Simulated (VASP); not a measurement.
```
CELL_PARAMETERS angstrom
      1.81048    -3.25322     0.00000
      1.81048     3.25322     0.00000
      0.00000     0.00000     5.69948
ATOMIC_POSITIONS crystal
  Mn 0.00000 0.00000 0.50000
  Mn 0.00000 0.00000 0.00000
  As 0.33333 0.66667 0.25000
  As 0.69258 0.35925 0.75000
```
Starting moments (μB, in the order of the record's atoms Mn Mn As As): 3.6 3.6 0.0 0.0.

Calculation: PBE GGA, VASP's PBE PAW potentials (set 64) (plane waves; VASP). Run with 400 eV cut-off, 9×9×5 Γ-centred mesh, first-order Methfessel-Paxton smearing of 0.10 eV, potentials Mn_pv As.

The moments were started parallel, and other spin orders were not tried in this run.

### Question
Predict the cell moment, energy per atom (σ→0), pressure, largest force, band gap (on the k-mesh) with the smallest direct gap where there is one.

### Answer

- band gap (on the k-mesh): none (metal, semimetal or under 0.01 eV)
- cell moment: 6.11 μB
- energy per atom (σ→0): -7.046 eV/atom
- pressure: -3.41 GPa
- largest force: 0.696 eV/Å

### Question
Give the moment on each site (PAW-sphere projection).

### Answer

| site | moment (μB) |
|---|---|
| Mn1 | 3.13 |
| Mn2 | 3.13 |
| As3 | -0.13 |
| As4 | -0.13 |

Only differences to runs with the same potentials and settings are physical.

The compound is MnAs in the NiAs type structure. The cell was not relaxed at this level, atoms are displaced from their ideal sites.
